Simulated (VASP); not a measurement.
VASP runs on SrNiF$_{6}$ (space group R-3m) share one base input (PBEsol GGA, plane waves, VASP's PBE PAW potentials (set 64)) and change the settings named in each case.

**KPOINTS**
```
Automatic mesh
0
gamma
5 5 5
```

### INCAR
```
! general
SYSTEM =SrNiF6
PREC   =Accurate
ENCUT  =400
LREAL  =F
LASPH  =T

! electronic loop
EDIFF  =1E-6
NELM   =100
ALGO   =Normal
LMAXMIX=4

! smearing
ISMEAR =0
SIGMA  =0.01

! functional
GGA    =PS

! ions
ISIF   =2

! output
LWAVE  =F
LCHARG =F
```

POSCAR:
```
SrNiF6
1
    3.6309870000     2.0963510000     2.2525880000
   -3.6309870000     2.0963510000     2.2525880000
    0.0000000000    -4.1927030000     2.2525880000
Sr Ni F
1 1 6
Direct
  0.5000000000   0.5000000000   0.5000000000
  0.0000000000   0.0000000000   0.0000000000
  0.7221000000   0.7221000000   0.0679500000
  0.2779000000   0.2779000000   0.9320500000
  0.0679500000   0.7221000000   0.7221000000
  0.9320500000   0.2779000000   0.2779000000
  0.7221000000   0.0679500000   0.7221000000
  0.2779000000   0.9320500000   0.2779000000
```

POTCAR, in this order: Sr_sv Ni F (PBE.64 set). Program: vasp_std.

| change | E(σ→0) (eV/atom) | pressure (GPa) | largest force (eV/Å) |
|---|---|---|---|
| base run | -4.8792 | -16.73 | 0.554 |
| GGA removed, POTCAR Sr_sv Ni F (LDA.64 set) | -5.2232 | -21.54 | 0.789 |
| GGA_COMPAT = .FALSE., LNONCOLLINEAR = .TRUE., LSORBIT = .TRUE., MAGMOM = 0.0 0.0 0.0 0.0 0.0 0.0 0.0 0.0 0.0 0.0 0.0 0.0 0.0 0.0 0.0 0.0 0.0 0.0 0.0 0.0 0.0 0.0 0.0 0.0, program vasp_ncl | -4.8921 | ___ | ___ |
| KPOINTS 7×7×7 Γ-centred mesh | -4.8792 | -16.74 | 0.554 |
| LDAU = .TRUE., LDAUJ = 0 0 0, LDAUL = -1 2 -1, LDAUTYPE = 2, LDAUU = 0 4.0 0 | -4.6211 | -18.40 | 0.819 |

Fill in the missing entries.

- GGA_COMPAT = .FALSE., LNONCOLLINEAR = .TRUE., LSORBIT = .TRUE., MAGMOM = 0.0 0.0 0.0 0.0 0.0 0.0 0.0 0.0 0.0 0.0 0.0 0.0 0.0 0.0 0.0 0.0 0.0 0.0 0.0 0.0 0.0 0.0 0.0 0.0, program vasp_ncl, pressure (GPa): -16.77
- GGA_COMPAT = .FALSE., LNONCOLLINEAR = .TRUE., LSORBIT = .TRUE., MAGMOM = 0.0 0.0 0.0 0.0 0.0 0.0 0.0 0.0 0.0 0.0 0.0 0.0 0.0 0.0 0.0 0.0 0.0 0.0 0.0 0.0 0.0 0.0 0.0 0.0, program vasp_ncl, largest force (eV/Å): 0.550

Energies of different potentials or functionals have different zeros.  At 400 eV the pressure can carry a Pulay error.

Left out are runs that ran out of time, are held back, or changed the cell or the kind of run, fixed moments of cells without a moment, rows past the twelfth, gaps on odd meshes, pressures of charged cells and columns that move by less than the noise.

The structure comes from a computed database's SrNiF6 entry; how it stands against other phases isn't given here. The cell was not relaxed at this level, forces remain on its atoms, its lattice was scaled by up to 2.5 %.
